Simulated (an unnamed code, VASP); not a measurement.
# Cross-check of ZrMnS2Cl2 (1T-MnCl2 under 1T-ZrS2, AA) between VASP and the unnamed code, part 2 of 2

Wanted: the spread between two codes on one cell, functional and k mesh.

VASP 6.6.1 and the unnamed code.

So far: The structure; the unnamed code: single point, PBE with D3(BJ).

## (3) VASP: single point, PBE with D3(BJ)

Level of this step: PBE with D3(BJ), spin-polarised from a ferromagnetic start; plane waves and PAW (Cl, Mn, S, Zr_sv) (VASP).

The same cell, functional, mesh and smearing now go to VASP, with its own data sets and cutoff.

Lines of VASP's logs that name or quote its potential files are left out.

Input file INCAR:

```
SYSTEM = ZrMnS2Cl2
PREC = Normal
ENCUT = 360
EDIFF = 1E-06
NELM = 120
ISMEAR = -1
SIGMA = 0.05
LREAL = .FALSE.
ALGO = Fast
GGA = PE
IVDW = 12
NBANDS = 41
ISPIN = 2
MAGMOM = 0.6 0.6 4 0.6 0.6 0.6
LMAXMIX = 4
LORBIT = 11
LWAVE = .FALSE.
LCHARG = .TRUE.
IDIPOL = 3
LDIPOL = .TRUE.
DIPOL = 0.5 0.5 0.489
LVHAR = .TRUE.
LVACPOTAV = .TRUE.
LELF = .TRUE.
NEDOS = 1500
```

Input file POSCAR:

```
ZrMnS2Cl2
1.0
    3.6473705875      0.0000000000      0.0000000000
   -1.8236852937      3.1587155857      0.0000000000
    0.0000000000      0.0000000000     26.1595386706
Cl Mn S Zr
2 1 2 1
Direct
    0.6666666667      0.3333333333      0.3250157519
    0.3333333333      0.6666666667      0.4318540186
    0.0000000000      0.0000000000      0.3786705695
    0.6666666667      0.3333333333      0.5430562207
    0.3333333333      0.6666666667      0.6543956123
    0.0000000000      0.0000000000      0.5986540074
```

Input file KPOINTS:

```
Automatic mesh
0
Gamma
12 12 1
0 0 0
```

The projector-augmented-wave data sets are Cl, Mn, S and Zr_sv (PBE family, release 64).

Started as:

```bash
$ mpirun -np 2 vasp_std
```

Numbers of over 12 decimals in the logs are rounded to 6 here.

The program printed:

```text
[banner, memory and clock lines left out]
running    2 mpi-ranks, on    1 nodes
 distrk:  each k-point on    2 cores,    1 groups
 distr:  one band on    1 cores,    2 groups

 POSCAR found type information on POSCAR ClMnS Zr
 POSCAR found :  4 types and       6 ions
 LDA part: xc-table for (Slater+PW92), standard interpolation
|                                                                             |
|           W    W    AA    RRRRR   N    N  II  N    N   GGGG   !!!           |
|           W    W   A  A   R    R  NN   N  II  NN   N  G    G  !!!           |
|           W    W  A    A  R    R  N N  N  II  N N  N  G       !!!           |
|           W WW W  AAAAAA  RRRRR   N  N N  II  N  N N  G  GGG   !            |
|           WW  WW  A    A  R   R   N   NN  II  N   NN  G    G                |
|           W    W  A    A  R    R  N    N  II  N    N   GGGG   !!!           |
|                                                                             |
|     The number of bands has been changed from the values supplied in        |
|     The orbitals not found in the WAVECAR file will be initialized with     |
|     random numbers, which is usually adequate. For correlated               |
|     calculations, however, you should redo the groundstate calculation.     |
|     I found NBANDS = 41. Now, NBANDS = 42.                                  |
|                                                                             |

 POSCAR, INCAR and KPOINTS ok, starting setup
 FFT: planning ... GRIDC
 FFT: planning ... GRID_SOFT
 FFT: planning ... GRID
 WAVECAR not read
 entering main loop
       N       E                     dE             d eps       ncg     rms          rms(c)
DAV:   1     0.349507146182E+03    0.34951E+03   -0.14545E+04  3248   0.662E+02
DAV:   2     0.491069087020E+01   -0.34460E+03   -0.31824E+03  3574   0.202E+02
DAV:   3    -0.379005591067E+02   -0.42811E+02   -0.41706E+02  4880   0.746E+01
DAV:   4    -0.404549571529E+02   -0.25544E+01   -0.25281E+01  5024   0.209E+01
DAV:   5    -0.406694956017E+02   -0.21454E+00   -0.21434E+00  5224   0.316E+00    0.237E+01
RMM:   6    -0.109508405619E+03   -0.68839E+02   -0.75291E+01  4608   0.538E+01    0.948E+01
RMM:   7    -0.520104502956E+02    0.57498E+02   -0.12055E+01  4189   0.245E+01    0.517E+01
RMM:   8    -0.321733907652E+02    0.19837E+02   -0.79353E+00  4227   0.139E+01    0.189E+01
RMM:   9    -0.361147446204E+02   -0.39414E+01   -0.21771E+00  4684   0.472E+00    0.170E+01
RMM:  10    -0.333208617010E+02    0.27939E+01   -0.84194E-01  4475   0.490E+00    0.132E+01
RMM:  11    -0.348091747363E+02   -0.14883E+01   -0.10047E+00  4473   0.326E+00    0.976E+00
RMM:  12    -0.358661487401E+02   -0.10570E+01   -0.96767E-01  4703   0.282E+00    0.659E+00
RMM:  13    -0.365293655324E+02   -0.66322E+00   -0.66423E-01  4918   0.243E+00    0.350E+00
RMM:  14    -0.365242907027E+02    0.50748E-02   -0.16457E-01  5064   0.136E+00    0.225E+00
[...]
RMM:  21    -0.371918700071E+02   -0.45031E-01   -0.39514E-03  4896   0.216E-01    0.415E-01
RMM:  22    -0.372178424873E+02   -0.25972E-01   -0.32267E-03  5029   0.180E-01    0.290E-01
RMM:  23    -0.372382795671E+02   -0.20437E-01   -0.26020E-03  5059   0.153E-01    0.195E-01
RMM:  24    -0.372562688066E+02   -0.17989E-01   -0.31599E-03  5113   0.154E-01    0.117E-01
RMM:  25    -0.372653798910E+02   -0.91111E-02   -0.98368E-04  5193   0.898E-02    0.122E-01
RMM:  26    -0.372690917573E+02   -0.37119E-02   -0.81640E-04  5011   0.935E-02    0.867E-02
RMM:  27    -0.372694777409E+02   -0.38598E-03   -0.36578E-04  5245   0.551E-02    0.594E-02
RMM:  28    -0.372695551483E+02   -0.77407E-04   -0.12869E-04  5350   0.343E-02    0.390E-02
WARNING in EDDRMM: call to ZHEGV failed, returncode =   8  4      4
RMM:  29    -0.372695903476E+02   -0.35199E-04   -0.42134E-05  5345   0.203E-02    0.242E-02
RMM:  30    -0.372696591086E+02   -0.68761E-04   -0.90555E-06  4991   0.117E-02    0.204E-02
RMM:  31    -0.372697578655E+02   -0.98757E-04   -0.61411E-06  4618   0.113E-02    0.145E-02
RMM:  32    -0.372698545279E+02   -0.96662E-04   -0.11228E-05  4730   0.128E-02    0.813E-03
RMM:  33    -0.372699145372E+02   -0.60009E-04   -0.53644E-06  4484   0.801E-03    0.513E-03
RMM:  34    -0.372699541175E+02   -0.39580E-04   -0.23802E-06  3909   0.679E-03    0.317E-03
RMM:  35    -0.372699796774E+02   -0.25560E-04   -0.13137E-06  3597   0.486E-03    0.193E-03
RMM:  36    -0.372699910863E+02   -0.11409E-04   -0.51588E-07  3237   0.385E-03    0.120E-03
RMM:  37    -0.372699940375E+02   -0.29511E-05   -0.17202E-07  3106   0.268E-03    0.108E-03
RMM:  39    -0.372700080905E+02   -0.71522E-05   -0.13766E-07  2945   0.171E-03    0.646E-04
RMM:  40    -0.372700100591E+02   -0.19686E-05   -0.44928E-08  2697   0.140E-03    0.456E-04
RMM:  41    -0.372700126046E+02   -0.25455E-05   -0.37009E-08  2556   0.973E-04    0.229E-04
RMM:  42    -0.372700162519E+02   -0.36473E-05   -0.42552E-08  2721   0.111E-03    0.211E-04
RMM:  43    -0.372700170237E+02   -0.77186E-06   -0.17918E-08  2426   0.933E-04
|                                                                             |
|           W    W    AA    RRRRR   N    N  II  N    N   GGGG   !!!           |
|           W    W   A  A   R    R  NN   N  II  NN   N  G    G  !!!           |
|           W    W  A    A  R    R  N N  N  II  N N  N  G       !!!           |
|           W WW W  AAAAAA  RRRRR   N  N N  II  N  N N  G  GGG   !            |
|           WW  WW  A    A  R   R   N   NN  II  N   NN  G    G                |
|           W    W  A    A  R    R  N    N  II  N    N   GGGG   !!!           |
|                                                                             |
|     Did not find any points to average over, which means that no vacuum     |
|     field-free region was found. Please increase the size of  your cell     |
|     in the dimension of the dipole correction to obtain accurate            |
|     workfunction values.                                                    |
|                                                                             |

   1 F= -.38819146E+02 E0= -.38819145E+02  d E =-.274785E-05  mag=     5.0000
```

Parts of OUTCAR (step 3):

```text
ion  position               nearest neighbor table
   1  0.667  0.333  0.325-   3 2.53   3 2.53   3 2.53
   2  0.333  0.667  0.432-   3 2.52   3 2.52   3 2.52
   3  0.000  0.000  0.379-   2 2.52   2 2.52   2 2.52   1 2.53   1 2.53   1 2.53
   4  0.667  0.333  0.543-   6 2.56   6 2.56   6 2.56
   5  0.333  0.667  0.654-   6 2.56   6 2.56   6 2.56
   6  0.000  0.000  0.599-   4 2.56   4 2.56   4 2.56   5 2.56   5 2.56   5 2.56

  LATTYP: Found a hexagonal cell.
 ALAT       =     3.6473705875
 C/A-ratio  =     7.1721636294

 Subroutine GETGRP returns: Found  6 space group operations
 (whereof  6 operations were pure point group operations)

The static configuration has the point symmetry C_3v.

 Found     19 irreducible k-points:

   k-points           NKPTS =     19   k-points in BZ     NKDIM =     19   number of bands    NBANDS=     42

   dimension x,y,z NGX =    18 NGY =   18 NGZ =  126
   dimension x,y,z NGXF=    36 NGYF=   36 NGZF=  252

   ENCUT  =  360.0 eV  26.46 Ry    5.14 a.u.   5.64  5.64 40.47*2*pi/ulx,y,z

   NELECT =      45.0000    total number of electrons

 k-points in reciprocal lattice and weights: Automatic mesh
   0.00000000  0.00000000  0.00000000       0.007
   0.08333333  0.00000000  0.00000000       0.042
   0.16666667  0.00000000  0.00000000       0.042
   0.25000000  0.00000000  0.00000000       0.042
   0.33333333  0.00000000  0.00000000       0.042
   0.41666667  0.00000000  0.00000000       0.042
   0.50000000  0.00000000  0.00000000       0.021
   0.08333333  0.08333333  0.00000000       0.042
   0.16666667  0.08333333  0.00000000       0.083
[...]
0.33333333  0.25000000  0.00000000       0.083
   0.33333333  0.33333333  0.00000000       0.014

 dipolmoment           0.000000      0.000000      0.005478 electrons x Angstroem

 average (electrostatic) potential at core
       1 -97.2381       2 -97.2963       3 -51.2103       4 -92.3824       5 -92.3488
       6 -85.8323

 E-fermi :  -1.4494

 spin component 1
 k-point     1 :       0.0000    0.0000    0.0000
  band No.  band energies     occupation
    ...
     21      -2.7592      1.00000
     22      -2.0595      0.99999
     23      -2.0595      0.99999
     24      -1.9780      0.99997
     25      -1.9780      0.99997
     26      -0.3419      0.00000
     27      -0.3419      0.00000
     28       0.5585      0.00000
     29       1.9809      0.00000
     30       3.2022      0.00000
    ...

 k-point     2 :       0.0833    0.0000    0.0000
  band No.  band energies     occupation
    ...
     21      -2.6434      1.00000
     22      -2.5041      1.00000
     23      -2.2510      1.00000
     24      -2.1138      1.00000
     25      -2.0211      0.99999
     26      -0.2742      0.00000
     27      -0.0916      0.00000
     28       0.6689      0.00000
     29       2.1914      0.00000
     30       2.8756      0.00000
    ...

 k-point     3 :       0.1667    0.0000    0.0000
  band No.  band energies     occupation
    ...
     21      -3.4037      1.00000
     22      -2.6153      1.00000
     23      -2.5698      1.00000
     24      -2.2337      1.00000
     25      -2.0857      1.00000
     26      -0.3427      0.00000
     27       0.3963      0.00000
     28       0.9468      0.00000
     29       2.4162      0.00000
     30       2.8485      0.00000
    ...

 k-point     4 :       0.2500    0.0000    0.0000
  band No.  band energies     occupation
    ...
     21      -3.4495      1.00000
     22      -2.8922      1.00000
     23      -2.6236      1.00000
     24      -2.3239      1.00000
     25      -2.1225      1.00000
     26      -0.5413      0.00000
     27       0.8407      0.00000
     28       1.2335      0.00000
     29       2.6068      0.00000
     30       3.1502      0.00000
    ...

 k-point     5 :       0.3333    0.0000    0.0000
  band No.  band energies     occupation
    ...
     21      -3.5233      1.00000
     22      -2.9966      1.00000
     23      -2.8532      1.00000
     24      -2.3178      1.00000
     25      -2.1135      1.00000
     26      -0.7372      0.00000
     27       1.1533      0.00000
     28       1.4689      0.00000
     29       3.1920      0.00000
     30       3.2714      0.00000
    ...

 k-point     6 :       0.4167    0.0000    0.0000
  band No.  band energies     occupation
    ...
     21      -3.6269      1.00000
     22      -3.1447      1.00000
     23      -2.9862      1.00000
     24      -2.1903      1.00000
     25      -2.0875      1.00000
     26      -0.8749      0.00001
     27       1.3503      0.00000
     28       1.6594      0.00000
     29       3.0128      0.00000
     30       3.5161      0.00000
    ...

 Edisp (eV)   -1.54913

  Total      -0.07483    -0.07483    -0.00584    -0.00000     0.00000     0.00000
  in kB      -0.39782    -0.39782    -0.03106    -0.00000     0.00000     0.00000
  external pressure =       -0.28 kB  Pullay stress =        0.00 kB

  energy-cutoff  :      360.00
  volume of cell :      301.38
      direct lattice vectors                 reciprocal lattice vectors
     3.647370588  0.000000000  0.000000000     0.274170111  0.158292188  0.000000000
    -1.823685294  3.158715586  0.000000000     0.000000000  0.316584375  0.000000000
     0.000000000  0.000000000 26.159538671     0.000000000  0.000000000  0.038226974

 POSITION                                       TOTAL-FORCE (eV/Angst)
 -----------------------------------------------------------------------------------
      1.82369      1.05291      8.50226         0.000000      0.000000     -0.005414
     -0.00000      2.10581     11.29710        -0.000000      0.000000     -0.012040
      0.00000      0.00000      9.90585        -0.000000      0.000000     -0.005193
      1.82369      1.05291     14.20610        -0.000000     -0.000000     -0.003624
     -0.00000      2.10581     17.11869         0.000000      0.000000      0.019934
      0.00000      0.00000     15.66051         0.000000      0.000000      0.006338
 -----------------------------------------------------------------------------------
    total drift:                               -0.000001     -0.000002     -0.001545

  FREE ENERGIE OF THE ION-ELECTRON SYSTEM (eV)
  ---------------------------------------------------
  free  energy   TOTEN  =       -38.8191458867 eV

  energy  without entropy=      -38.8191431388  energy(sigma->0) =      -38.81914451

 vacuum level on the upper side and lower side of the slab         4.380         4.294

 total charge
# of ion       s       p       d       tot
------------------------------------------
    1        1.600   3.528   0.000   5.128
    2        1.601   3.528   0.000   5.129
    3        0.200   0.206   4.907   5.313
    4        1.346   2.417   0.000   3.763
    5        1.345   2.414   0.000   3.759
    6        2.172   6.025   1.445   9.643
--------------------------------------------------
tot          8.264  18.118   6.352  32.734

 magnetization (x)
# of ion       s       p       d       tot
------------------------------------------
    1        0.009   0.096   0.000   0.104
    2        0.009   0.095   0.000   0.104
    3        0.031   0.024   4.372   4.427
    4        0.000   0.000   0.000   0.000
    5        0.000   0.000   0.000   0.000
    6        0.000   0.000   0.002   0.002
--------------------------------------------------
tot          0.050   0.215   4.374   4.638

[... 6 further parts left out ...]
```

The data set Mn keeps the semicore shell frozen, which is cheaper and a little less accurate.

## (4) Side by side

Known differences besides the PAW data sets themselves: the data sets hold 53 valence electrons in the unnamed code (default PAW (the set named soft_2) files) and 45 in VASP; the cutoff is 420 eV in the unnamed code and 360 eV in VASP (PREC = Normal); VASP leaves aspherical gradient terms in its spheres out (LASPH is not set), the unnamed code keeps them; site moments are counted in spheres of each program's own size. Total energies have different zeros and are not compared.

Both answers:

| quantity | unnamed code | VASP | difference |
| --- | --- | --- | --- |
| gap on the k mesh (eV) | 1.026 | 1.050 | -0.024 |
| total moment (μB) | 5.00 | 5.00 | 0.00 |
| moment on Mn3 (μB) | 4.36 | 4.43 | -0.07 |
| moment on Cl1 (μB) | 0.12 | 0.10 | +0.02 |
| moment on Cl2 (μB) | 0.12 | 0.10 | +0.02 |

At this near-relaxed geometry the largest component of a force difference is 11 meV/Å.

## (5) Summary of results

* difference in gap on the k mesh (single point, PBE with D3(BJ)): -0.024 eV

In words: The difference in gap on the k mesh is -0.024 eV (single point, PBE with D3(BJ)), within the 0.08 eV picked in this series as the mark of a large difference. How closely two codes agree says nothing of how well the functional describes the real material.

[Lines on the potential files, build, host, timing and source positions are cut from VASP's logs without a mark.]

[Logs are printed without paths, hosts, clocks, repeated set-up lines and the standing remarks that a program may print on its own settings, such as how far it seeks lower states.]

[Hosts, paths, dates, database ids (printed as entryN), source tags and the programs' standing remarks are cut or masked in the printed files.]
